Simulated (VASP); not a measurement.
Method: vdW-DF2, VASP's PBE PAW potentials (set 64) (plane waves; VASP).

VASP ran on this input.

### INCAR
```
AGGAC=0.0
ALGO=Normal
EDIFF=1E-7
ENCUT=520
GGA=ML
ICHARG=11
ISMEAR=0
LASPH=.True.
LCHARG=.False.
LMAXMIX=4
LORBIT=11
LREAL=.False.
LUSE_VDW=.True.
LWAVE=.False.
NELM=100
PREC=Accurate
SIGMA=0.05
SYSTEM=Nb
ZAB_VDW=-1.8867
```

File KPOINTS:
```
k-points along high-symmetry lines
15
Line-mode
Reciprocal
  0.000000   0.000000   0.000000 ! GAMMA
  0.500000  -0.500000   0.500000 ! H

  0.500000  -0.500000   0.500000 ! H
  0.000000  -0.000000   0.500000 ! N

  0.000000  -0.000000   0.500000 ! N
  0.000000   0.000000   0.000000 ! GAMMA

  0.000000   0.000000   0.000000 ! GAMMA
  0.250000   0.250000   0.250000 ! P

  0.250000   0.250000   0.250000 ! P
  0.500000  -0.500000   0.500000 ! H

  0.250000   0.250000   0.250000 ! P
  0.000000  -0.000000   0.500000 ! N
```

### POSCAR
```
Nb
1.0
 -1.6891903867   1.6891903867   1.6891903867
  1.6891903867  -1.6891903867   1.6891903867
  1.6891903867   1.6891903867  -1.6891903867
Nb
1
Direct
  0.0000000000   0.0000000000   0.0000000000
```

POTCAR, in this order: Nb_sv (PBE.64 set). Program: vasp_std. Read from the step before: CHGCAR.

The run wrote:

### OSZICAR
```
       N       E                     dE             d eps       ncg     rms          rms(c)
DAV:   1     0.121994836542E+03    0.12199E+03   -0.75231E+03  1808   0.128E+03
DAV:   2    -0.120516366842E+01   -0.12320E+03   -0.11935E+03  1918   0.448E+02
DAV:   3    -0.680130884859E+01   -0.55961E+01   -0.53763E+01  2758   0.802E+01
DAV:   4    -0.712735700184E+01   -0.32605E+00   -0.32034E+00  2412   0.168E+01
DAV:   5    -0.714484166586E+01   -0.17485E-01   -0.17469E-01  2878   0.292E+00
DAV:   6    -0.714508657234E+01   -0.24491E-03   -0.24483E-03  2434   0.311E-01
DAV:   7    -0.714508821532E+01   -0.16430E-05   -0.16437E-05  2770   0.312E-02
DAV:   8    -0.714508825402E+01   -0.38705E-07   -0.38127E-07  2388   0.372E-03
   1 F= -.71450883E+01 E0= -.71421006E+01  d E =-.597539E-02
```

### OUTCAR
```
 val. band max:       10.7964351937   @ k =   0.0000   0.0000   0.0000

 cond. band min:      10.8399130747   @ k =   0.0357  -0.0357   0.0357



 k-point     1 :       0.0000    0.0000    0.0000
  band No.  band energies     occupation
      1     -44.2157      2.00000
      2     -19.5862      2.00000
      3     -19.5862      2.00000
      4     -19.5862      2.00000
      5       4.7684      2.00000
      6      10.7964      1.15677
      7      10.7964      1.15675
      8      10.7964      1.15675
      9      13.4759      0.00000
     10      13.4759      0.00000

 k-point     2 :       0.0357   -0.0357    0.0357
  band No.  band energies     occupation
      1     -44.2112      2.00000
      2     -19.6061      2.00000
      3     -19.5951      2.00000
      4     -19.5951      2.00000
      5       4.8665      2.00000
      6      10.7864      1.36988
      7      10.7864      1.36986
      8      10.8399      0.30207
      9      13.3366      0.00000
     10      13.5234      0.00000

 k-point     3 :       0.0714   -0.0714    0.0714
  band No.  band energies     occupation
      1     -44.1980      2.00000
      2     -19.6633      2.00000
      3     -19.6215      2.00000
      4     -19.6215      2.00000
      5       5.1535      2.00000
      6      10.7648      1.72564
      7      10.7648      1.72563
      8      10.9696      0.00000
      9      12.9470      0.00000
     10      13.6608      0.00000

 k-point     4 :       0.1071   -0.1071    0.1071
  band No.  band energies     occupation
      1     -44.1770      2.00000
      2     -19.7498      2.00000
      3     -19.6642      2.00000
      4     -19.6642      2.00000
      5       5.6075      2.00000
      6      10.7537      1.84020
      7      10.7537      1.84019
      8      11.1830      0.00000
      9      12.3757      0.00000
     10      13.8701      0.00000

 k-point     5 :       0.1429   -0.1429    0.1429
  band No.  band energies     occupation
...
```

The density is held fixed in this step and the k-points lie only on lines, so the total energy, stress, Fermi level and occupations have no physical meaning. Nb is a metal: the printed "val. band max" and "cond. band min" don't mark a gap.

The compound is Nb in the bcc structure. It was relaxed first, which changed the volume by +7 %.
